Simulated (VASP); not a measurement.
# CuO (Tenorite): what each functional gives for the gap

Aim: the gap of CuO (Tenorite) on one structure at many levels of theory. The starting structure is a measured crystal structure from the Crystallography Open Database. Cell and atoms stay as given. Meshes and data sets differ where the inputs say so.

Program: VASP 6.6.1. Level of theory: Kohn-Sham DFT with plane waves and PAW; LDA, PBE, r2SCAN, TB-mBJ, LDA+U (Cu d 7 eV), r2SCAN+U (Cu d 3.5 eV), HSE06 and PBE0. Results are calculated unless marked as measured.

## 1. The structure

The structure is monoclinic, space group C2/c (No. 15). Conventional cell: a = 4.683 Å, b = 3.421 Å, c = 5.129 Å, α = 90.00°, β = 99.57°, γ = 90.00°. Nearest to Cu lie 4 O at 1.95 to 1.96 Å. Nearest to O lie 4 Cu at 1.95 to 1.96 Å. Farther neighbours and most contacts between anions are not listed.

As a file:

```xyz
4
Lattice="2.3417 -1.7104 0.0000 2.3417 1.7104 0.0000 -0.8525 0.0000 5.0581" Properties=species:S:1:pos:R:3 pbc="T T T"
Cu    0.7446   -0.8552    2.5290
Cu    1.1708    0.8552    0.0000
O     1.7023    0.2808    3.7935
O     2.1285   -0.2808    1.2645
```

## 2. Bands with LDA

LDA, the lowest rung, knows the local density alone.

INCAR reads:

```
SYSTEM = CuO
PREC = Accurate
ENCUT = 460
EDIFF = 1E-06
NELM = 100
ISMEAR = 0
SIGMA = 0.03
LREAL = .FALSE.
ALGO = Normal
GGA = CA
NBANDS = 33
ISPIN = 2
MAGMOM = 0.6 -0.6 0 0
LMAXMIX = 4
LORBIT = 11
LWAVE = .FALSE.
LCHARG = .FALSE.
KPAR = 4
```

POSCAR reads:

```
CuO
1.0
    2.3416500000     -1.7104000000      0.0000000000
    2.3416500000      1.7104000000      0.0000000000
   -0.8525105176      0.0000000000      5.0580599223
Cu O
2 2
Direct
    0.5000000000      0.0000000000      0.5000000000
    0.0000000000      0.5000000000      0.0000000000
    0.4179000000      0.5821000000      0.7500000000
    0.5821000000      0.4179000000      0.2500000000
```

KPOINTS reads:

```
Automatic mesh
0
Gamma
8 8 4
0 0 0
```

KPOINTS_OPT reads:

```
Line mode
10
Line-mode
Reciprocal
  0.00000000   0.00000000   0.00000000 GAMMA
 -0.50000000  -0.50000000   0.00000000 Y

 -0.50000000  -0.50000000   0.00000000 Y
 -0.52481060  -0.52481060   0.32700063 F

 -0.52481060  -0.52481060   0.32700063 F
 -0.50000000  -0.50000000   0.50000000 L

 -0.50000000  -0.50000000   0.50000000 L
 -0.63364574  -0.36635426   0.50000000 I

 -0.36635426   0.36635426   0.50000000 I1
  0.00000000   0.00000000   0.50000000 Z

  0.00000000   0.00000000   0.50000000 Z
 -0.47518940  -0.47518940   0.67299937 F1

 -0.50000000  -0.50000000   0.00000000 Y
 -0.61283080  -0.38716920   0.00000000 X1

 -0.38716920   0.38716920   0.00000000 X
  0.00000000   0.00000000   0.00000000 GAMMA

  0.00000000   0.00000000   0.00000000 GAMMA
 -0.50000000   0.00000000   0.00000000 N

 -0.50000000   0.00000000   0.50000000 M
  0.00000000   0.00000000   0.00000000 GAMMA
```

PAW data sets: Cu and O (LDA family, release 64).

On the command line:

```console
> mpirun -np 4 vasp_std
```

The log of the run:

```text
[banner, memory and clock lines left out]
running    4 mpi-ranks, on    1 nodes
 distrk:  each k-point on    1 cores,    4 groups
 distr:  one band on    1 cores,    1 groups

 POSCAR found type information on POSCAR CuO
 POSCAR found :  2 types and       4 ions
 LDA part: xc-table for (Slater(with rela. corr.)+CA(PZ))
 , standard interpolation
 POSCAR, INCAR and KPOINTS ok, starting setup
 FFT: planning ... GRIDC
 FFT: planning ... GRID_SOFT
 FFT: planning ... GRID
 WAVECAR not read
 entering main loop
       N       E                     dE             d eps       ncg     rms          rms(c)
DAV:   1     0.259051689395E+03    0.25905E+03   -0.14165E+04 12161   0.150E+03
DAV:   2     0.148343268051E+01   -0.25757E+03   -0.22972E+03 10616   0.321E+02
DAV:   3    -0.283732278433E+02   -0.29857E+02   -0.27744E+02 11961   0.110E+02
DAV:   4    -0.291219277250E+02   -0.74870E+00   -0.74595E+00 11952   0.201E+01
DAV:   5    -0.291346734076E+02   -0.12746E-01   -0.12744E-01 12767   0.249E+00    0.176E+01
DAV:   6    -0.265711430248E+02    0.25635E+01   -0.19558E+01 14029   0.119E+02    0.152E+01
DAV:   7    -0.231548895563E+02    0.34163E+01   -0.65687E+00 13153   0.885E+01    0.249E+00
DAV:   8    -0.231758453010E+02   -0.20956E-01   -0.92443E-01 13432   0.639E+00    0.118E+00
DAV:   9    -0.231539034794E+02    0.21942E-01   -0.85845E-02 16706   0.329E+00    0.258E-01
DAV:  10    -0.231541297787E+02   -0.22630E-03   -0.40297E-03 15508   0.622E-01    0.109E-01
DAV:  11    -0.231539973521E+02    0.13243E-03   -0.43444E-04 15918   0.221E-01    0.480E-02
DAV:  12    -0.231539799878E+02    0.17364E-04   -0.17475E-05 15216   0.582E-02    0.230E-02
DAV:  13    -0.231539747282E+02    0.52597E-05   -0.10442E-05 15203   0.551E-02    0.121E-02
DAV:  14    -0.231539748955E+02   -0.16732E-06   -0.83401E-06 14334   0.262E-02
   1 F= -.23153975E+02 E0= -.23153423E+02  d E =-.110339E-02  mag=     0.0000
 Start KPOINTS_OPT (optional k-point list driver)
k-point batch [1-78\100]
       N       E                     dE             ncg
DAV:   1     0.226909459381E+05   -0.69882E+05    12225
DAV:   2     0.317347394332E+04   -0.19517E+05    10832
DAV:   3     0.723470518161E+03   -0.24500E+04    11570
DAV:   4     0.663350009978E+03   -0.60121E+02    11901
DAV:   5     0.662360613554E+03   -0.98940E+00    12091
DAV:   6     0.662329068490E+03   -0.31545E-01    12002
DAV:   7     0.662327762712E+03   -0.13058E-02    12303
DAV:   8     0.662327702497E+03   -0.60215E-04    11702
DAV:   9     0.662327700066E+03   -0.24310E-05     8037
DAV:  10     0.662327699614E+03   -0.45180E-06     6758
k-point batch [79-100\100]
       N       E                     dE             ncg
DAV:   1     0.731757423003E+05   -0.55505E+04     3448
DAV:   2     0.676111735995E+05   -0.55646E+04     2952
DAV:   3     0.669004925872E+05   -0.71068E+03     3382
DAV:   4     0.668821732209E+05   -0.18319E+02     3290
DAV:   5     0.668818791316E+05   -0.29409E+00     3520
DAV:   6     0.668818702638E+05   -0.88678E-02     3385
DAV:   7     0.668818699147E+05   -0.34904E-03     3576
DAV:   8     0.668818699005E+05   -0.14243E-04     3203
DAV:   9     0.668818699000E+05   -0.53068E-06     2368
```

Run time: 57 s. Hardware: 4 MPI ranks of AMD EPYC 7R43, shared host; peak memory 1.1 GiB; 3.7 min of CPU time.

Lines that name or quote the potential files are left out of all logs, and their timing lines are given in words.

OUTCAR, selected parts (step 2):

```text
ion  position               nearest neighbor table
   1  0.500  0.000  0.500-   3 1.95   4 1.95   4 1.96   3 1.96
   2  0.000  0.500  0.000-   4 1.95   3 1.95   4 1.96   3 1.96
   3  0.418  0.582  0.750-   2 1.95   1 1.95   2 1.96   1 1.96
   4  0.582  0.418  0.250-   1 1.95   2 1.95   2 1.96   1 1.96

  LATTYP: Found a base centered monoclinic cell.
 ALAT       =     4.6833000000
 B/A-ratio  =     0.7304251276
 C/A-ratio  =     1.0952533470
 COS(beta)  =    -0.1662008261

 Subroutine GETGRP returns: Found  4 space group operations
 (whereof  2 operations were pure point group operations)

The static configuration has the point symmetry S_2 .
 The point group associated with its full space group is C_2h.

 Found     78 irreducible k-points:

   k-points           NKPTS =     78   k-points in BZ     NKDIM =     78   number of bands    NBANDS=     33

   dimension x,y,z NGX =    20 NGY =   20 NGZ =   36
   dimension x,y,z NGXF=    40 NGYF=   40 NGZF=   72

   ENCUT  =  460.0 eV  33.81 Ry    5.81 a.u.   5.07  5.07  8.97*2*pi/ulx,y,z

   NELECT =      34.0000    total number of electrons

 k-points in reciprocal lattice and weights: Automatic mesh
   0.00000000  0.00000000  0.00000000       0.004
   0.12500000 -0.00000000  0.00000000       0.016
   0.25000000 -0.00000000  0.00000000       0.016
   0.37500000  0.00000000  0.00000000       0.016
   0.50000000 -0.00000000  0.00000000       0.008
   0.12500000  0.12500000  0.00000000       0.008
   0.25000000  0.12500000  0.00000000       0.016
   0.37500000  0.12500000  0.00000000       0.016
   0.50000000  0.12500000  0.00000000       0.016
[...]
-0.37500000  0.37500000  0.50000000       0.008
   0.50000000  0.50000000  0.50000000       0.004

 average (electrostatic) potential at core
       1 -66.5483       2 -66.5483       3 -71.5168       4 -71.5168

 E-fermi :   5.3975

 spin component 1
 k-point     1 :       0.0000    0.0000    0.0000
  band No.  band energies     occupation
    ...
     12       2.7635      1.00000
     13       2.9890      1.00000
     14       3.1671      1.00000
     15       3.2219      1.00000
     16       3.7451      1.00000
     17       5.6158      0.00000
     18       6.3283      0.00000
     19       7.1387      0.00000
     20      11.3663      0.00000
     21      13.4912      0.00000
    ...

 k-point     2 :       0.1250   -0.0000    0.0000
  band No.  band energies     occupation
    ...
     12       3.0316      1.00000
     13       3.1800      1.00000
     14       3.2776      1.00000
     15       3.3009      1.00000
     16       3.7447      1.00000
     17       5.4556      0.00308
     18       6.1847      0.00000
     19       7.7288      0.00000
     20      12.0345      0.00000
     21      13.1163      0.00000
    ...

 k-point     3 :       0.2500   -0.0000    0.0000
  band No.  band energies     occupation
    ...
     13       3.1897      1.00000
     14       3.5808      1.00000
     15       3.5871      1.00000
     16       3.7531      1.00000
     17       5.2980      1.00000
     18       5.9721      0.00000
     19       9.0127      0.00000
     20      12.0878      0.00000
     21      13.5038      0.00000
     22      15.3338      0.00000
    ...

 k-point     4 :       0.3750    0.0000    0.0000
  band No.  band energies     occupation
    ...
     13       3.3132      1.00000
     14       3.7288      1.00000
     15       3.7563      1.00000
     16       3.8986      1.00000
     17       5.3512      0.98542
     18       5.7634      0.00000
     19      10.2425      0.00000
     20      11.0360      0.00000
     21      13.5099      0.00000
     22      15.1180      0.00000
    ...

 k-point     5 :       0.5000   -0.0000    0.0000
  band No.  band energies     occupation
    ...
     13       3.3547      1.00000
     14       3.7978      1.00000
     15       3.9000      1.00000
     16       3.9798      1.00000
     17       5.3808      0.78470
     18       5.6340      0.00000
     19      10.1613      0.00000
     20      11.6505      0.00000
     21      12.2986      0.00000
     22      16.3975      0.00000
    ...

 k-point     6 :       0.1250    0.1250    0.0000
  band No.  band energies     occupation
    ...
     12       2.9632      1.00000
     13       3.2058      1.00000
     14       3.4883      1.00000
     15       3.5503      1.00000
     16       3.6932      1.00000
     17       5.5781      0.00000
     18       5.8403      0.00000
     19       7.9875      0.00000
     20      12.2560      0.00000
     21      13.0525      0.00000
    ...

  Total       -2.6892777     -1.6002687     -3.2114898      0.0000000      0.0000000      0.0705839
  in kB     -106.3439048    -63.2804927   -126.9940841      0.0000000      0.0000000      2.7911445
  external PRESSURE =     -98.8728272 kB  Pullay stress =       0.0000000 kB

  energy-cutoff  :      460.00
  volume of cell :       40.52
      direct lattice vectors                 reciprocal lattice vectors
     2.341650000 -1.710400000  0.000000000     0.213524651 -0.292329280  0.035988504
     2.341650000  1.710400000  0.000000000     0.213524651  0.292329280  0.035988504
    -0.852510518  0.000000000  5.058059922     0.000000000  0.000000000  0.197704261

 POSITION                                       TOTAL-FORCE (eV/Angst)
 -----------------------------------------------------------------------------------
      0.74457     -0.85520      2.52903        -0.000000      0.000000     -0.000000
      1.17083      0.85520      0.00000        -0.000000      0.000000     -0.000000
      1.70227      0.28085      3.79354        -0.000000     -0.439642     -0.000000
      2.12852     -0.28085      1.26451         0.000000      0.439642      0.000000
 -----------------------------------------------------------------------------------
    total drift:                               -0.000000      0.000000      0.000000

  FREE ENERGIE OF THE ION-ELECTRON SYSTEM (eV)
  ---------------------------------------------------
  free  energy   TOTEN  =       -23.1539748955 eV

  energy  without entropy=      -23.1528715025  energy(sigma->0) =      -23.15342320

 total charge
# of ion       s       p       d       tot
------------------------------------------
    1        0.386   0.395   9.145   9.926
    2        0.386   0.395   9.145   9.926
    3        1.572   3.359   0.000   4.931
    4        1.572   3.359   0.000   4.931
--------------------------------------------------
tot          3.916   7.508  18.291  29.715

 magnetization (x)
# of ion       s       p       d       tot
------------------------------------------
    1        0.000   0.000  -0.000  -0.000
    2       -0.000  -0.000   0.000   0.000
    3        0.000   0.000   0.000   0.000
    4        0.000   0.000   0.000   0.000
--------------------------------------------------
tot          0.000   0.000   0.000   0.000

[... 5 further parts left out ...]
```

The moments of the start collapse, so the state is non-magnetic; other starts or orders were not tried. The run shows no gap at this level; if that holds and bands cross the Fermi level widely, this k-mesh is coarse for it. At this level the cell is under a tension of 9.9 GPa, so at these settings it is away from equilibrium. Oxides and halides of Cu are often magnetic insulators, and a metal at this level, without U or exact exchange, may be an artefact.

LDA gives no gap.

## 3. Bands with PBE

PBE, the usual starting point, adds the gradient of the density.

Changes to INCAR since step 2:

```diff
@@ -9,3 +9,3 @@
 ALGO = Normal
-GGA = CA
+GGA = PE
 NBANDS = 33
```

POSCAR is that of step 2.

KPOINTS is that of step 2.

KPOINTS_OPT is that of step 2.

The projector-augmented-wave data sets are Cu and O (PBE family, release 64).

On the command line:

```console
> mpirun -np 4 vasp_std
```

The log of the run:

```text
[banner, memory and clock lines left out]
running    4 mpi-ranks, on    1 nodes
[...]
LDA part: xc-table for (Slater+PW92), standard interpolation
 POSCAR, INCAR and KPOINTS ok, starting setup
[...]
entering main loop
       N       E                     dE             d eps       ncg     rms          rms(c)
DAV:   1     0.266200857575E+03    0.26620E+03   -0.14216E+04 12058   0.149E+03
DAV:   2     0.504884149090E+01   -0.26115E+03   -0.23290E+03 10641   0.323E+02
DAV:   3    -0.249310257487E+02   -0.29980E+02   -0.27928E+02 11918   0.111E+02
DAV:   4    -0.256575788326E+02   -0.72655E+00   -0.72396E+00 11860   0.197E+01
[...]
DAV:  17    -0.195116170315E+02   -0.48348E-05   -0.21191E-05 10596   0.472E-02    0.311E-03
DAV:  18    -0.195116183968E+02   -0.13653E-05   -0.38856E-06  9459   0.184E-02    0.132E-03
DAV:  19    -0.195116186601E+02   -0.26329E-06   -0.15931E-06  5558   0.109E-02
   1 F= -.19511619E+02 E0= -.19511069E+02  d E =-.110019E-02  mag=     0.0000
 Start KPOINTS_OPT (optional k-point list driver)
k-point batch [1-78\100]
       N       E                     dE             ncg
DAV:   1     0.236883049427E+05   -0.68885E+05    12096
DAV:   2     0.395543707012E+04   -0.19733E+05    10832
DAV:   3     0.151396179169E+04   -0.24415E+04    11582
DAV:   4     0.145559977754E+04   -0.58362E+02    11869
[...]
DAV:   8     0.145465596327E+04   -0.50353E-04    11794
DAV:   9     0.145465596128E+04   -0.19943E-05     7895
DAV:  10     0.145465596090E+04   -0.37808E-06     6694
k-point batch [79-100\100]
       N       E                     dE             ncg
DAV:   1     0.734455700668E+05   -0.52806E+04     3432
DAV:   2     0.678352557804E+05   -0.56103E+04     2944
DAV:   3     0.671244237424E+05   -0.71083E+03     3409
DAV:   4     0.671065587336E+05   -0.17865E+02     3265
DAV:   5     0.671062840076E+05   -0.27473E+00     3527
DAV:   6     0.671062761038E+05   -0.79039E-02     3318
DAV:   7     0.671062757942E+05   -0.30955E-03     3528
DAV:   8     0.671062757806E+05   -0.13656E-04     3302
DAV:   9     0.671062757801E+05   -0.51389E-06     2360
```

Wall time 69 s (4 MPI ranks); peak memory 1.2 GiB; 4.5 min of CPU time.

Parts of OUTCAR (step 3):

```text
  Total        1.3697722      1.5722051      1.1497964      0.0000000      0.0000000     -0.2905004
  in kB       54.1658145     62.1707539     45.4671666      0.0000000      0.0000000    -11.4874496
  external PRESSURE =      53.9345783 kB  Pullay stress =       0.0000000 kB

 POSITION                                       TOTAL-FORCE (eV/Angst)
 -----------------------------------------------------------------------------------
      0.74457     -0.85520      2.52903        -0.000000      0.000000      0.000000
      1.17083      0.85520      0.00000        -0.000000      0.000000      0.000000
      1.70227      0.28085      3.79354         0.000000     -0.230464      0.000000
      2.12852     -0.28085      1.26451        -0.000000      0.230464     -0.000000
 -----------------------------------------------------------------------------------
    total drift:                               -0.000000      0.000000      0.000000

  FREE ENERGIE OF THE ION-ELECTRON SYSTEM (eV)
  ---------------------------------------------------
  free  energy   TOTEN  =       -19.5116186601 eV

  energy  without entropy=      -19.5105184750  energy(sigma->0) =      -19.51106857

 magnetization (x)
# of ion       s       p       d       tot
------------------------------------------
    1        0.000  -0.000   0.000   0.000
    2       -0.000   0.000  -0.000  -0.000
    3        0.000   0.000   0.000   0.000
    4        0.000   0.000   0.000   0.000
--------------------------------------------------
tot          0.000   0.000   0.000   0.000

[... 2 parts as in an earlier step ...]

[... 1 further part left out ...]
[key lines of the parts left out:]
E-fermi :   5.7252
```

PBE gives no gap.

[end of part 1 of 3]

[Lines on the potential files, build, host, timing and source positions are cut from VASP's logs without a mark.]

[Logs are printed without paths, hosts, clocks, repeated set-up lines and the standing remarks that a program may print on its own settings, such as how far it seeks lower states.]

[Hosts, paths, dates, database ids (printed as entryN), source tags and the programs' standing remarks are cut or masked in the printed files.]
